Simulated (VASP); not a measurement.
These are PBE GGA with D3 dispersion (Becke-Johnson damping), VASP's PBE PAW potentials (set 64) (plane waves; VASP) values and carry that method's errors.

Input for VASP

**INCAR**
```
! general
SYSTEM   =  Sb slab of WS2/Sb
PREC     =  Normal
ENCUT    =  350
LREAL    =  Auto
LASPH    =  .TRUE.
SYMPREC  =  1E-4

! electronic loop
EDIFF    =  1E-6
NELM     =  100
NELMIN   =  4
ALGO     =  Normal
LMAXMIX  =  4

! smearing
ISMEAR   =  1
SIGMA    =  0.1

! functional
GGA      =  PE
IVDW     =  12

! output
LWAVE    =  .FALSE.
LCHARG   =  .FALSE.
LORBIT   =  11
LVHAR    =  .TRUE.

! other
LDIPOL   =  .TRUE.
IDIPOL   =  3
DIPOL    =  0.5 0.5 0.5
```

**KPOINTS**
```
Automatic mesh
0
Gamma
4 4 1
0 0 0
```

POSCAR:
```
Sb slab of WS2/Sb
1
    8.3341170000     0.0000000000     0.0000000000
   -4.1670580000     7.2175570000     0.0000000000
    0.0000000000     0.0000000000    20.2630900000
Sb
16
Direct
  0.0000000000   0.0000000000   0.3632882284
  0.1666670000   0.3333330000   0.4423350866
  0.3333330000   0.1666670000   0.5576649134
  0.0000000000   1.0000000000   0.6367117716
  0.0000000000   0.5000000000   0.3632882284
  0.1666670000   0.8333330000   0.4423350866
  0.3333330000   0.6666670000   0.5576649134
  0.0000000000   0.5000000000   0.6367117716
  0.5000000000   0.0000000000   0.3632882284
  0.6666670000   0.3333330000   0.4423350866
  0.8333330000   0.1666670000   0.5576649134
  0.5000000000   0.0000000000   0.6367117716
  0.5000000000   0.5000000000   0.3632882284
  0.6666670000   0.8333330000   0.4423350866
  0.8333330000   0.6666670000   0.5576649134
  0.5000000000   0.5000000000   0.6367117716
```

POTCAR, in this order: Sb (PBE.64 set). Program: vasp_std. Read from the step before: WAVECAR.

The resulting files:

### OSZICAR
```
       N       E                     dE             d eps       ncg     rms          rms(c)
DAV:   1    -0.649994592383E+02   -0.64999E+02   -0.11624E-05   386   0.867E-03    0.301E-03
DAV:   2    -0.649994578169E+02    0.14214E-05   -0.36265E-06   364   0.648E-03    0.975E-04
DAV:   3    -0.649994576400E+02    0.17697E-06   -0.85655E-07   250   0.292E-03    0.781E-04
DAV:   4    -0.649994576126E+02    0.27369E-07   -0.18089E-07   247   0.159E-03
   1 F= -.70458079E+02 E0= -.70458979E+02  d E =0.269877E-02
```

File OUTCAR:
```
------------------------ aborting loop because EDIFF is reached ----------------------------------------
 Edisp (eV)   -5.45862
  FORCE on cell =-STRESS in cart. coord.  units (eV):
  Direction    XX          YY          ZZ          XY          YZ          ZX
  --------------------------------------------------------------------------------------
  Total       1.71839     1.71839    -0.59627     0.00000     0.00000     0.00000
  in kB       2.25880     2.25880    -0.78379     0.00000     0.00000     0.00000
  external pressure =        1.24 kB  Pullay stress =        0.00 kB
  volume of cell :     1218.86
      direct lattice vectors                 reciprocal lattice vectors
     8.334117000  0.000000000  0.000000000     0.119988716  0.069275510  0.000000000
    -4.167058000  7.217557000  0.000000000     0.000000000  0.138551036  0.000000000
     0.000000000  0.000000000 20.263090000     0.000000000  0.000000000  0.049350815
 POSITION                                       TOTAL-FORCE (eV/Angst)
 -----------------------------------------------------------------------------------
      0.00000      0.00000      7.36134        -0.000000      0.000000      0.000925
      0.00000      2.40585      8.96308        -0.000000     -0.000000     -0.002506
      2.08353      1.20293     11.30001        -0.000000      0.000000      0.002506
      0.00000      0.00000     12.90175         0.000000     -0.000000     -0.000925
     -2.08353      3.60878      7.36134        -0.000000      0.000000      0.000925
     -2.08352      6.01463      8.96308         0.000000     -0.000000     -0.002506
     -0.00000      4.81171     11.30001        -0.000000      0.000000      0.002506
     -2.08353      3.60878     12.90175        -0.000000     -0.000000     -0.000925
      4.16706      0.00000      7.36134        -0.000000      0.000000      0.000925
      4.16706      2.40585      8.96308        -0.000000     -0.000000     -0.002506
      6.25058      1.20293     11.30001        -0.000000      0.000000      0.002506
      4.16706      0.00000     12.90175         0.000000     -0.000000     -0.000925
      2.08353      3.60878      7.36134        -0.000000      0.000000      0.000925
      2.08353      6.01463      8.96308         0.000000     -0.000000     -0.002506
      4.16705      4.81171     11.30001         0.000000      0.000000      0.002506
      2.08353      3.60878     12.90175        -0.000000      0.000000     -0.000925
 -----------------------------------------------------------------------------------
    total drift:                               -0.000000     -0.000000      0.000000
  FREE ENERGIE OF THE ION-ELECTRON SYSTEM (eV)
  ---------------------------------------------------
  free  energy   TOTEN  =       -70.4580790623 eV

  energy  without entropy=      -70.4607778350  energy(sigma->0) =      -70.45897865

 total charge

# of ion       s       p       d       tot
------------------------------------------
    1        1.213   1.170   0.025   2.407
    2        1.209   1.157   0.039   2.405
    3        1.209   1.157   0.039   2.405
    4        1.213   1.170   0.025   2.407
    5        1.213   1.170   0.025   2.407
    6        1.209   1.157   0.039   2.405
    7        1.209   1.157   0.039   2.405
    8        1.213   1.170   0.025   2.407
    9        1.213   1.170   0.025   2.407
   10        1.209   1.157   0.039   2.405
   11        1.209   1.157   0.039   2.405
   12        1.213   1.170   0.025   2.407
   13        1.213   1.170   0.025   2.407
   14        1.209   1.157   0.039   2.405
   15        1.209   1.157   0.039   2.405
   16        1.213   1.170   0.025   2.407
--------------------------------------------------
tot         19.373  18.618   0.508  38.500
```
(Selected blocks of OUTCAR.)

The cell is a thin slab with vacuum, built from Sb (a7) and strained in plane to fit the shared cell of the WS2/Sb contact, so its energy and stress aren't those of an unstrained Sb slab.
